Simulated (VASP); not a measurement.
# CaBeBC in VASP: the effect of strain

The system is CaBeBC.

```
CELL_PARAMETERS angstrom
3.17638 0.00000 0.00000
-1.58819 2.75082 0.00000
0.00000 0.00000 5.13044
ATOMIC_POSITIONS crystal
Ca 0.33333 0.66667 0.52855
Be 0.00000 0.00000 0.97873
B 0.66667 0.33333 0.14802
C 0.66667 0.33333 0.86833
```

The cell was built by a generator and needn't be a form met in nature.

The cell isn't the ideal one: strain = -0.04.

Alike in all runs:

```yaml
Program: VASP 6.6.1
Task: relaxation of the atoms
Functional: PBE
Potentials_or_basis: VASP PAW PBE potentials, release 64 (Ca_sv, Be, B, C)
Cutoff: 520 eV
k_mesh: 7 × 7 × 4
Occupations: fermi-dirac, width 0.05 eV
Spin: no spin polarisation
Strain_kind: biaxial_xy
Further_INCAR_settings: ALGO = Normal; EDIFF = 1e-07; IBRION = 2; EDIFFG = -0.005; NSW = 40
```

Each run relaxes the cell or the atoms first.

| strain | pressure (GPa) |
| --- | --- |
| -0.04 | 8.8 |
| -0.02 | 4.2 |
| -0.01 | ? |
| 0 | 0.3 |
| 0.01 | -1.4 |
| 0.02 | -3.0 |
| 0.04 | -5.7 |

What does the run with strain -0.01 give?

Pressure 2.2 GPa.

Worked out: A parabola through the other rows of the pressure, of slope -196 GPa per unit of strain there, gives 2.2 GPa, against the run's 2.2.

Run times: 7 timed runs behind this (PBE relaxation; inputs of 4 atoms) took 39 to 70 s of wall time each (median 61 s), on one MPI rank of Intel Xeon Platinum 8559C (Emerald Rapids). Launch command: `mpirun -np 1 vasp_std > vasp.out`. The hosts were shared, so the times are rough.
